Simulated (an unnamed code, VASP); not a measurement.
**W2CO2 in VASP and in the unnamed code**

```
W C O
1.0
     3.09441    0.00000    0.00000
    -1.54721    2.67984    0.00000
     0.00000    0.00000   34.00000
W C O
2 1 2
Direct
  0.33333 0.66667 0.53255
  0.66667 0.33333 0.46745
  0.00000 0.00000 0.50000
  0.66667 0.33333 0.56610
  0.33333 0.66667 0.43390
```

The cell was built by a generator and needn't be a form met in nature.

Alike in both runs: functional PBE; dispersion D3(BJ); k mesh 15 × 15 × 1; occupations gaussian, width 0.1 eV; no spin polarisation.

The unnamed code relaxed the structure, and its values are those at the end. VASP's run is a single point on that final structure, the one shown.

|  | VASP | unnamed code |
| --- | --- | --- |
| version | VASP 6.6.1 | unnamed code |
| potentials or method | VASP PAW PBE potentials, release 64 (W_sv, C, O) | scalar-relativistic, plane waves, PAW |
| plane-wave cutoff (eV) | 520 | 420 |
| valence electrons in the cell | 44 | 44 |

VASP gave:

- gap on the k mesh at the Fermi level (eV): none
- rms of the force components (eV/Å): 0.039
- work function, face that differs most (eV): 5.91

Q: Which values does the unnamed code return?

A: gap on the k mesh at the Fermi level (eV): none; rms of the force components (eV/Å): 0.001; work function, face that differs most (eV): 5.88.

A gap of «none» marks a metal or a gap that the smearing closes.

Spin-orbit coupling is left out, which matters for the levels of W.
